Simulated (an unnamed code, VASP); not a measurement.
# Cross-check of GaC between VASP and the unnamed code

One calculation is typed for both programs; each brings its own data sets. How far apart do they land? The cell is generated by rule, not measured, and may not be a known phase. The cell is taken from a series of runs on this material, whose earlier steps may have relaxed, scaled, displaced or heated it; both programs get it as it stands.

Program: the unnamed code. Level of theory: plane waves, with VASP 6.6.1 beside it; PBEsol. Results are calculated unless marked as measured.

The structure was built from a prototype and need not be the compound's stable phase.

**1. The starting structure**

The structure is cubic, space group Pm-3m (No. 221). Conventional cell: a = 2.758 Å, b = 2.758 Å, c = 2.758 Å, α = 90.00°, β = 90.00°, γ = 90.00°. Ga has 8 C at 2.39 Å nearest. Nearest to C lie 8 Ga at 2.39 Å. Farther neighbours are not listed.

Coordinates:

```cif
data_structure
_symmetry_space_group_name_H-M 'Pm-3m'
_symmetry_Int_Tables_number 221
_cell_length_a 2.7581
_cell_length_b 2.7581
_cell_length_c 2.7581
_cell_angle_alpha 90.000
_cell_angle_beta 90.000
_cell_angle_gamma 90.000
_cell_volume 20.98
loop_
_atom_site_label
_atom_site_type_symbol
_atom_site_symmetry_multiplicity
_atom_site_Wyckoff_symbol
_atom_site_fract_x
_atom_site_fract_y
_atom_site_fract_z
_atom_site_occupancy
Ga1 Ga 1 a 0.00000 0.00000 0.00000 1
C1 C 1 b 0.50000 0.50000 0.50000 1
```

**2. VASP: zone-centre phonons, PBEsol**

Second derivatives magnify differences that forces hide, and they need a tight electronic threshold.

Lines of VASP's logs that name or quote its potential files are left out.

File INCAR:

```
SYSTEM = GaC
PREC = Accurate
ENCUT = 600
EDIFF = 1E-08
NELM = 120
ISMEAR = 1
SIGMA = 0.15
LREAL = .FALSE.
ALGO = Normal
GGA = PS
NBANDS = 14
LORBIT = 11
LWAVE = .FALSE.
LCHARG = .FALSE.
ISIF = 2
IBRION = 8
LASPH = .TRUE.
GGA_COMPAT = .FALSE.
KPAR = 2
```

File POSCAR:

```
GaC
1.0
    2.7581077657      0.0000000000      0.0000000000
    0.0000000000      2.7581077657      0.0000000000
    0.0000000000      0.0000000000      2.7581077657
Ga C
1 1
Direct
    0.0000000000      0.0000000000      0.0000000000
    0.5000000000      0.5000000000      0.5000000000
```

File KPOINTS:

```
Automatic mesh
0
Gamma
16 16 16
0 0 0
```

The projector-augmented-wave data sets are Ga_d and C (PBE family, release 64).

The run is started by

```sh
$ mpirun -np 2 vasp_std
```

Numbers of over 12 decimals in the logs are rounded to 6 here.

Output:

```text
[banner, memory and clock lines left out]
running    2 mpi-ranks, on    1 nodes
 distrk:  each k-point on    1 cores,    2 groups
 distr:  one band on    1 cores,    1 groups

 POSCAR found type information on POSCAR GaC
 POSCAR found :  2 types and       2 ions
|                                                                             |
|               ----> ADVICE to this user running VASP <----                  |
|                                                                             |
|     You enforced a specific xc type in the INCAR file but a different       |
|     [... a line on the potential file left out ...]
|     I HOPE YOU KNOW WHAT YOU ARE DOING!                                     |
|                                                                             |

 LDA part: xc-table for (Slater+PW92), standard interpolation
 POSCAR, INCAR and KPOINTS ok, starting setup
 FFT: planning ... GRIDC
 FFT: planning ... GRID_SOFT
 FFT: planning ... GRID
 WAVECAR not read
 entering main loop
       N       E                     dE             d eps       ncg     rms          rms(c)
DAV:   1     0.670187113483E+02    0.67019E+02   -0.89310E+03  5168   0.227E+03
DAV:   2    -0.552489475217E+01   -0.72544E+02   -0.68083E+02  5180   0.331E+02
DAV:   3    -0.973909699833E+01   -0.42142E+01   -0.41380E+01  5352   0.638E+01
DAV:   4    -0.978991994963E+01   -0.50823E-01   -0.50787E-01  5416   0.685E+00
DAV:   5    -0.979047666279E+01   -0.55671E-03   -0.55668E-03  5314   0.708E-01    0.339E+00
DAV:   6    -0.926092241662E+01    0.52955E+00   -0.98263E-01  6440   0.276E+01    0.105E+00
DAV:   7    -0.924677236572E+01    0.14150E-01   -0.64484E-02  4776   0.242E+00    0.664E-01
DAV:   8    -0.923640777164E+01    0.10365E-01   -0.11846E-02  6168   0.111E+00    0.159E-01
DAV:   9    -0.923610167854E+01    0.30609E-03   -0.97808E-04  6428   0.658E-01    0.403E-02
DAV:  10    -0.923609159775E+01    0.10081E-04   -0.59088E-05  5254   0.796E-02    0.619E-03
DAV:  11    -0.923609012808E+01    0.14697E-05   -0.27305E-06  5456   0.188E-02    0.200E-03
DAV:  12    -0.923609038330E+01   -0.25522E-06   -0.20567E-07  5724   0.535E-03    0.111E-03
DAV:  13    -0.923609036746E+01    0.15837E-07   -0.83220E-09  3542   0.943E-04    0.224E-04
DAV:  14    -0.923609035901E+01    0.84551E-08   -0.11294E-09  2646   0.367E-04
   1 F= -.92360904E+01 E0= -.92362036E+01  d E =0.339634E-03
 Linear response reoptimize wavefunctions to high precision
DAV:   1    -0.923609035774E+01    0.12637E-08   -0.35239E-10  2820   0.190E-04
DAV:   2    -0.923609035775E+01   -0.13642E-11   -0.12183E-10  2574   0.109E-04
 Linear response DOF=           2
 Linear response progress:
  Degree of freedom:   1/  2
       N       E                     dE             d eps       ncg     rms          rms(c)
RMM:   1    -0.157812561563E+00   -0.15781E+00    0.19286E-01 14361   0.807E+00
RMM:   2    -0.158316949743E+00   -0.50439E-03   -0.19058E-02 20755   0.127E+00    0.399E-02
RMM:   3    -0.158402770151E+00   -0.85820E-04   -0.21180E-03 21384   0.357E-01    0.234E-02
RMM:   4    -0.158165971488E+00    0.23680E-03   -0.18195E-04 22161   0.110E-01    0.627E-03
RMM:   5    -0.158101431356E+00    0.64540E-04   -0.15473E-05 22794   0.352E-02    0.163E-03
RMM:   6    -0.158091799612E+00    0.96317E-05   -0.19899E-06 22809   0.121E-02    0.417E-04
RMM:   7    -0.158093158814E+00   -0.13592E-05   -0.34631E-07 23396   0.430E-03    0.118E-04
RMM:   8    -0.158094137691E+00   -0.97888E-06   -0.57886E-08 22609   0.162E-03    0.282E-05
RMM:   9    -0.158094040511E+00    0.97180E-07   -0.11988E-08 23781   0.628E-04    0.289E-05
RMM:  10    -0.158093872823E+00    0.16769E-06    0.44257E-09 22675   0.257E-04    0.139E-05
RMM:  11    -0.158093726333E+00    0.14649E-06   -0.11106E-10 22889   0.128E-04    0.734E-06
RMM:  12    -0.158093788732E+00   -0.62400E-07   -0.10106E-09 22529   0.653E-05    0.117E-06
RMM:  13    -0.158093777895E+00    0.10838E-07    0.22241E-10 22586   0.387E-05    0.660E-07
RMM:  14    -0.158093775039E+00    0.28555E-08   -0.81080E-10 17981   0.275E-05    0.197E-07
 first order change of Fermi-energy   0.73744E-03
 force on displaced ion       1 direction 1 :   0.546  -0.000   0.000
 Linear response progress:
  Degree of freedom:   2/  2
       N       E                     dE             d eps       ncg     rms          rms(c)
RMM:   1    -0.104518022262E+00   -0.10452E+00    0.29566E-02 23725   0.177E+00
RMM:   2    -0.103363385403E+00    0.11546E-02   -0.23058E-03 19793   0.399E-01    0.650E-02
RMM:   3    -0.103724184070E+00   -0.36080E-03   -0.25061E-04 21048   0.124E-01    0.318E-02
RMM:   4    -0.104064154671E+00   -0.33997E-03   -0.56178E-05 21092   0.557E-02    0.110E-02
RMM:   5    -0.104078241469E+00   -0.14087E-04   -0.32159E-06 21669   0.148E-02    0.103E-03
RMM:   6    -0.104065033079E+00    0.13208E-04   -0.36645E-07 21425   0.442E-03    0.469E-04
RMM:   7    -0.104069474283E+00   -0.44412E-05   -0.48744E-08 21710   0.143E-03    0.492E-05
RMM:   8    -0.104069125005E+00    0.34928E-06   -0.68298E-09 21683   0.420E-04    0.337E-05
RMM:   9    -0.104068824769E+00    0.30024E-06   -0.98687E-10 22120   0.151E-04    0.385E-06
RMM:  10    -0.104068774181E+00    0.50587E-07   -0.69632E-10 21551   0.622E-05    0.126E-06
RMM:  11    -0.104068766124E+00    0.80572E-08    0.25848E-10 21803   0.298E-05    0.725E-07
 first order change of Fermi-energy  -0.96088E-03
 force on displaced ion       2 direction 1 :   0.554   0.000   0.000
 Linear response finished
```

From OUTCAR (step 2):

```text
ion  position               nearest neighbor table
   1  0.000  0.000  0.000-   2 2.39   2 2.39   2 2.39   2 2.39   2 2.39   2 2.39   2 2.39   2 2.39

  LATTYP: Found a simple cubic cell.
 ALAT       =     2.7581077657

 Subroutine GETGRP returns: Found 48 space group operations
 (whereof 48 operations were pure point group operations)

The static configuration has the point symmetry O_h .

 Found    165 irreducible k-points:

   k-points           NKPTS =    165   k-points in BZ     NKDIM =    165   number of bands    NBANDS=     14

   dimension x,y,z NGX =    24 NGY =   24 NGZ =   24
   dimension x,y,z NGXF=    48 NGYF=   48 NGZF=   48

   ENCUT  =  600.0 eV  44.10 Ry    6.64 a.u.   5.51  5.51  5.51*2*pi/ulx,y,z

   NELECT =      17.0000    total number of electrons

 k-points in reciprocal lattice and weights: Automatic mesh
   0.00000000  0.00000000  0.00000000       0.000
   0.06250000  0.00000000  0.00000000       0.001
   0.12500000  0.00000000  0.00000000       0.001
   0.18750000  0.00000000  0.00000000       0.001
   0.25000000  0.00000000  0.00000000       0.001
   0.31250000  0.00000000  0.00000000       0.001
   0.37500000  0.00000000  0.00000000       0.001
   0.43750000  0.00000000  0.00000000       0.001
   0.50000000  0.00000000  0.00000000       0.001
[...]
0.50000000  0.50000000  0.43750000       0.001
   0.50000000  0.50000000  0.50000000       0.000

 average (electrostatic) potential at core
       1 -62.3059       2 -47.6555

  Total        0.3397268      0.3397268      0.3397268      0.0000000      0.0000000      0.0000000
  in kB       25.9421915     25.9421915     25.9421915      0.0000000      0.0000000      0.0000000
  external PRESSURE =      25.9421915 kB  Pullay stress =       0.0000000 kB

  energy-cutoff  :      600.00
  volume of cell :       20.98
      direct lattice vectors                 reciprocal lattice vectors
     2.758107766  0.000000000  0.000000000     0.362567414  0.000000000  0.000000000
     0.000000000  2.758107766  0.000000000     0.000000000  0.362567414  0.000000000
     0.000000000  0.000000000  2.758107766     0.000000000  0.000000000  0.362567414

 POSITION                                       TOTAL-FORCE (eV/Angst)
 -----------------------------------------------------------------------------------
      0.00000      0.00000      0.00000         0.000000      0.000000      0.000000
      1.37905      1.37905      1.37905         0.000000      0.000000      0.000000
 -----------------------------------------------------------------------------------
    total drift:                                0.000000      0.000000      0.000000

 Eigenvectors and eigenvalues of the dynamical matrix
 ----------------------------------------------------

   1 f  =    0.008765 THz     0.055071 2PiTHz    0.292361 cm-1     0.036248 meV
             X         Y         Z           dx          dy          dz
      0.000000  0.000000  0.000000     0.702047    0.261491   -0.541761
      1.379054  1.379054  1.379054     0.289401    0.107793   -0.223327

   2 f  =    0.008765 THz     0.055071 2PiTHz    0.292361 cm-1     0.036248 meV
             X         Y         Z           dx          dy          dz
      0.000000  0.000000  0.000000     0.599821   -0.367670    0.599821
      1.379054  1.379054  1.379054     0.247261   -0.151563    0.247261

   3 f  =    0.008765 THz     0.055071 2PiTHz    0.292361 cm-1     0.036248 meV
             X         Y         Z           dx          dy          dz
      0.000000  0.000000  0.000000    -0.045798   -0.806966   -0.448845
      1.379054  1.379054  1.379054    -0.018879   -0.332651   -0.185025

   4 f/i=    3.631054 THz    22.814584 2PiTHz  121.118917 cm-1    15.016825 meV
             X         Y         Z           dx          dy          dz
      0.000000  0.000000  0.000000     0.000000    0.381113   -0.000000
      1.379054  1.379054  1.379054    -0.000000   -0.924528   -0.000000

   5 f/i=    3.631054 THz    22.814584 2PiTHz  121.118917 cm-1    15.016825 meV
             X         Y         Z           dx          dy          dz
      0.000000  0.000000  0.000000     0.000000    0.000000   -0.381113
      1.379054  1.379054  1.379054     0.000000    0.000000    0.924528

   6 f/i=    3.631054 THz    22.814584 2PiTHz  121.118917 cm-1    15.016825 meV
             X         Y         Z           dx          dy          dz
      0.000000  0.000000  0.000000     0.381113    0.000000    0.000000
      1.379054  1.379054  1.379054    -0.924528    0.000000   -0.000000

 ELASTIC MODULI CONTR FROM IONIC RELAXATION (kBar)
 Direction    XX          YY          ZZ          XY          YZ          ZX
 --------------------------------------------------------------------------------
 XX           0.0000      0.0000      0.0000      0.0000      0.0000      0.0000
 YY           0.0000      0.0000      0.0000      0.0000      0.0000      0.0000
 ZZ           0.0000      0.0000      0.0000      0.0000      0.0000      0.0000
 XY           0.0000      0.0000      0.0000      0.0000      0.0000      0.0000
 YZ           0.0000      0.0000      0.0000      0.0000      0.0000      0.0000
 ZX           0.0000      0.0000      0.0000      0.0000      0.0000      0.0000
 --------------------------------------------------------------------------------
```

This run has no spin polarisation. Its electron count is odd, so without a moment it is a metal by construction. Energies printed during the response cycles are not total energies of the cell. The PAW data sets were made with PBE, which is usual practice but a small mismatch for other functionals.

[end of part 1 of 2]

[Lines on the potential files, build, host, timing and source positions are cut from VASP's logs without a mark.]

[Logs are printed without paths, hosts, clocks, repeated set-up lines and the standing remarks that a program may print on its own settings, such as how far it seeks lower states.]

[Hosts, paths, dates, database ids (printed as entryN), source tags and the programs' standing remarks are cut or masked in the printed files.]

[VASP runs that did not converge can be left out without a line of their own.]
